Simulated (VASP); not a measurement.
AcB: single point with r2SCAN

AcB:

```
Ac B
1.0
     0.00000    2.95737    2.95737
     2.95737    0.00000    2.95737
     2.95737    2.95737    0.00000
Ac B
1 1
Direct
  0.50000 0.50000 0.50000
  0.00000 0.00000 0.00000
```

The cell comes from a database or a generator and needn't be the stable form of this composition.

```yaml
Program: VASP 6.6.1
Task: single point
Functional: r2SCAN
Potentials_or_basis: VASP PAW PBE potentials, release 64 (Ac, B)
Cutoff: 520 eV
k_mesh: 10 × 10 × 10
Occupations: gaussian, width 0.05 eV
Spin: no spin polarisation
```

* Pressure: 0.0 GPa
* Band gap on the k mesh: none (metal or under the smearing width)

Levels at points of the mesh, in eV from the Fermi level:
```csv
k point,band 3,band 4,band 5,band 6,band 7,band 8,band 9,band 10,band 11,band 12
"(0.00, 0.00, 0.00)",-14.44,-14.44,-7.21,1.07,1.07,1.07,2.41,2.41,2.41,4.19
"(0.50, 0.00, 0.00)",-14.53,-14.53,-4.38,-2.85,-0.97,-0.97,4.10,5.52,5.52,5.94
"(0.50, 0.50, 0.00)",-14.81,-14.81,-6.46,-0.06,0.76,1.16,1.16,5.98,6.06,6.12
```

It took 5.2 min on 1 thread of AMD EPYC 7R43 64-Core Processor (Zen 3), with other jobs on the host, peak memory 0.18 GiB.

Caveat: the PAW data sets were made with another functional, which shifts forces and pressure a little; spin-orbit coupling is left out, which moves the levels of the heavy elements.
